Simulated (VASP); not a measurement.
# PW (F-43m) in VASP: a series of runs, part 2 of 2

VASP 6.6.1.

## Step 4: Single point, PBE

Contents of INCAR:

```
SYSTEM = PW
  ALGO = Normal
  EDIFF = 1E-6
  ENCUT = 500
  GGA = PE
  GGA_COMPAT = .False.
  ISIF = 2
  ISMEAR = -5
  LASPH = .True.
  LCHARG = .False.
  LREAL = .False.
  LWAVE = .False.
  NBANDS = 16
  NELM = 120
  PREC = Accurate
  SIGMA = 0.1
```

Contents of KPOINTS:

```
k-points
0
Gamma
  12 12 12
  0 0 0
```

Contents of POSCAR:

```
PW
1.0
    0.0000000000      2.7110543390      2.7110543390
    2.7110543390      0.0000000000      2.7110543390
    2.7110543390      2.7110543390      0.0000000000
W P
1 1
Direct
    0.0000000000      0.0000000000      0.0000000000
    0.2500000000      0.2500000000      0.2500000000
```

Potentials or basis: VASP PAW PBE potentials, release 64 (W_sv, P).

On the command line:

```console
$ cat potpaw_PBE.64/W_sv/POTCAR potpaw_PBE.64/P/POTCAR > POTCAR
$ mpirun -np 1 vasp_std > vasp.out
```

OUTCAR:

```text
SYSTEM = PW
   EDIFF = 1E-6
   ENCUT = 500
   GGA = PE
   ISIF = 2
   ISMEAR = -5
   LASPH = .True.
   LREAL = .False.
   NELM = 120
   PREC = Accurate

 ion  position               nearest neighbor table
   1  0.000  0.000  0.000-   2 2.35   2 2.35   2 2.35   2 2.35
   2  0.250  0.250  0.250-   1 2.35   1 2.35   1 2.35   1 2.35

  LATTYP: Found a face centered cubic cell.
 ALAT       =     5.4221086780

  Lattice vectors:

 A1 = (   0.0000000000,   2.7110543390,   2.7110543390)
[... 644 lines left out ...]
------------------------ aborting loop because EDIFF is reached ----------------------------------------

  FORCE on cell =-STRESS in cart. coord.  units (eV):
  Direction    XX          YY          ZZ          XY          YZ          ZX
  --------------------------------------------------------------------------------------
  -------------------------------------------------------------------------------------
  Total       -0.0025334     -0.0025334     -0.0025334      0.0000000     -0.0000000      0.0000000
  in kB       -0.1018530     -0.1018530     -0.1018530      0.0000000     -0.0000000      0.0000000
  external PRESSURE =      -0.1018530 kB  Pullay stress =       0.0000000 kB

 VOLUME and BASIS-vectors are now :
 -----------------------------------------------------------------------------
  energy-cutoff  :      500.00
  volume of cell :       39.85
      direct lattice vectors                 reciprocal lattice vectors
     0.000000000  2.711054339  2.711054339    -0.184430092  0.184430092  0.184430092
     2.711054339  0.000000000  2.711054339     0.184430092 -0.184430092  0.184430092
     2.711054339  2.711054339  0.000000000     0.184430092  0.184430092 -0.184430092

 POSITION                                       TOTAL-FORCE (eV/Angst)
 -----------------------------------------------------------------------------------
      0.00000      0.00000      0.00000        -0.000000     -0.000000     -0.000000
      1.35553      1.35553      1.35553         0.000000      0.000000      0.000000
 -----------------------------------------------------------------------------------
    total drift:                               -0.000000     -0.000000     -0.000000

  FREE ENERGIE OF THE ION-ELECTRON SYSTEM (eV)
  ---------------------------------------------------
  free  energy   TOTEN  =       -17.1734181882 eV

  energy  without entropy=      -17.1734181882  energy(sigma->0) =      -17.17341819
```

OSZICAR:

```text
N       E                     dE             d eps       ncg     rms          rms(c)
DAV:   1     0.126461124271E+03    0.12646E+03   -0.92306E+03  2312   0.113E+03
DAV:   2    -0.145156409276E+02   -0.14098E+03   -0.13744E+03  2816   0.317E+02
DAV:   3    -0.183305693081E+02   -0.38149E+01   -0.37909E+01  2768   0.503E+01
DAV:   4    -0.183670053143E+02   -0.36436E-01   -0.36438E-01  2928   0.558E+00
DAV:   5    -0.183676373842E+02   -0.63207E-03   -0.63210E-03  2832   0.723E-01    0.192E+01
DAV:   6    -0.171978637440E+02    0.11698E+01   -0.36490E+00  2504   0.146E+01    0.586E+00
DAV:   7    -0.171832561104E+02    0.14608E-01   -0.14382E-01  2536   0.277E+00    0.386E+00
DAV:   8    -0.171735691003E+02    0.96870E-02   -0.13051E-02  3048   0.980E-01    0.279E-01
DAV:   9    -0.171733670674E+02    0.20203E-03   -0.84065E-04  2728   0.237E-01    0.903E-02
DAV:  10    -0.171734116188E+02   -0.44551E-04   -0.10190E-04  2848   0.702E-02    0.546E-02
DAV:  11    -0.171734166239E+02   -0.50051E-05   -0.55858E-06  2848   0.175E-02    0.882E-03
DAV:  12    -0.171734180920E+02   -0.14682E-05   -0.10584E-06  2176   0.696E-03    0.320E-03
DAV:  13    -0.171734181882E+02   -0.96194E-07   -0.18049E-07  1416   0.281E-03
   1 F= -.17173418E+02 E0= -.17173418E+02  d E =0.000000E+00
```

stdout:

```text
POSCAR found type information on POSCAR W P
 POSCAR found :  2 types and       2 ions
 scaLAPACK will be used
 LDA part: xc-table for (Slater+PW92), standard interpolation
 POSCAR, INCAR and KPOINTS ok, starting setup
 FFT: planning ... GRIDC
 FFT: planning ... GRID_SOFT
 FFT: planning ... GRID
 WAVECAR not read
 entering main loop
 -----------------------------------------------------------------------------
|                                                                             |
|           W    W    AA    RRRRR   N    N  II  N    N   GGGG   !!!           |
|           W    W   A  A   R    R  NN   N  II  NN   N  G    G  !!!           |
|           W    W  A    A  R    R  N N  N  II  N N  N  G       !!!           |
|           W WW W  AAAAAA  RRRRR   N  N N  II  N  N N  G  GGG   !            |
|           WW  WW  A    A  R   R   N   NN  II  N   NN  G    G                |
|           W    W  A    A  R    R  N    N  II  N    N   GGGG   !!!           |
|                                                                             |
|     Tetrahedron method does not include variations of the Fermi             |
|     occupations, so forces and stress will be inaccurate. We suggest        |
|     using a different smearing scheme ISMEAR = 1 or 2 for metals in         |
|     relaxations.                                                            |
|                                                                             |
 -----------------------------------------------------------------------------
```

Wall time 64 s (1 thread of Intel Xeon 8481C, shared host); peak memory 0.18 GiB.

What came out:

```yaml
Free_energy: -17.1734 eV
Pressure: 0.0 GPa
Band_gap_on_the_k_mesh: zero (an odd number of electrons rules out a gap without spin polarisation)
```

Levels at points of the mesh, in eV from the Fermi level:
```
           k point  band 7  band 8  band 9  band 10  band 11  band 12  band 13  band 14
(0.00, 0.00, 0.00)   -4.19   -4.19   -0.34    -0.34     3.06     6.14     6.14     6.14
(0.50, 0.00, 0.00)   -3.72   -3.72    0.21     0.21     0.26     3.51     3.51     4.84
(0.50, 0.50, 0.00)   -2.50   -2.50   -1.61     0.04     0.91     1.46     1.46     8.63
```

Caveat: spin-orbit coupling is left out, which moves the levels of the heavy elements; an odd number of electrons without spin polarisation forces a metal; a magnetic or distorted state may lie lower; tetrahedron occupations give inexact forces and stress in metals.

## Step 5: Single point, PBE (18.32 Å³/atom)

This run uses another cell than the first one, of 18.32 Å³/atom.

Contents of INCAR:

```
SYSTEM = PW
PREC     = Accurate       ! precision mode
ENCUT    = 500            ! plane-wave cutoff, eV
EDIFF    = 1E-6           ! SCF threshold, eV
ISMEAR   = 0              ! smearing method
SIGMA    = 0.05           ! smearing width, eV
LREAL    = .FALSE.        ! projectors in reciprocal space
LASPH    = .TRUE.         ! aspherical terms in the spheres
NELM     = 120            ! most SCF steps
ALGO     = Normal         ! electronic algorithm
ISIF     = 2              ! what is computed and relaxed
LWAVE    = .FALSE.        ! write WAVECAR
LCHARG   = .TRUE.         ! write CHGCAR
GGA      = PE             ! functional
LELF     = .TRUE.         ! ELF
LVHAR    = .TRUE.       
NBANDS   = 16             ! bands
GGA_COMPAT= .FALSE.
```

Contents of KPOINTS:

```
Automatic mesh
0
G
  12 12 12
  0 0 0
```

Contents of POSCAR:

```
PW
1.0
    0.0000000000      2.6360246259      2.6360246259
    2.6360246259      0.0000000000      2.6360246259
    2.6360246259      2.6360246259      0.0000000000
W P
1 1
Direct
    0.0000000000      0.0000000000      0.0000000000
    0.2500000000      0.2500000000      0.2500000000
```

On the command line:

```console
$ cat potpaw_PBE.64/W_sv/POTCAR potpaw_PBE.64/P/POTCAR > POTCAR
$ mpirun -np 1 vasp_std > vasp.out
```

Run time: 61 s. Hardware: 1 thread of Intel Xeon 8481C, shared host; peak memory 0.18 GiB.

Results (log left out):

- Free energy: -17.0369 eV
- Pressure: 14.5 GPa
- Band gap on the k mesh: zero (an odd number of electrons rules out a gap without spin polarisation)

Levels at points of the mesh, in eV from the Fermi level:
| k point | band 8 | band 9 | band 10 | band 11 | band 12 | band 13 |
| --- | --- | --- | --- | --- | --- | --- |
| (0.00, 0.00, 0.00) | -4.49 | -0.42 | -0.42 | 3.47 | 6.48 | 6.48 |
| (0.50, 0.00, 0.00) | -3.98 | 0.24 | 0.24 | 0.33 | 3.80 | 3.80 |
| (0.50, 0.50, 0.00) | -2.53 | -1.85 | 0.15 | 1.04 | 1.58 | 1.58 |

Caveat: the cell stands under pressure; spin-orbit coupling is left out, which moves the levels of the heavy elements; an odd number of electrons without spin polarisation forces a metal; a magnetic or distorted state may lie lower.

## Step 6: Summary

| cell | smearing | gap on the mesh (eV) | pressure (GPa) |
| --- | --- | --- | --- |
| a = 3.834 Å, angles 60.0°, 2 atoms | gaussian 0.05 eV | none | 0.0 |
| a = 3.846 Å, angles 60.0°, 2 atoms | gaussian 0.05 eV | none | -1.3 |
| a = 3.834 Å, angles 60.0°, 2 atoms | tetrahedron | none | 0.0 |
| a = 3.728 Å, angles 60.0°, 2 atoms | gaussian 0.05 eV | none | 14.5 |

Alike in all rows: task single point; level PBE; potentials or basis VASP PAW PBE potentials, release 64 (W_sv, P); no spin polarisation; k mesh 12 × 12 × 12; cutoff (eV) 500.

Caveats: spin-orbit coupling is left out, which moves the levels of the heavy elements; an odd number of electrons without spin polarisation forces a metal; a magnetic or distorted state may lie lower; tetrahedron occupations give inexact forces and stress in metals (at least some runs); the cell stands under pressure (at least some runs).

Total energies depend on the potentials used, so only differences within one code and one set of settings carry meaning.
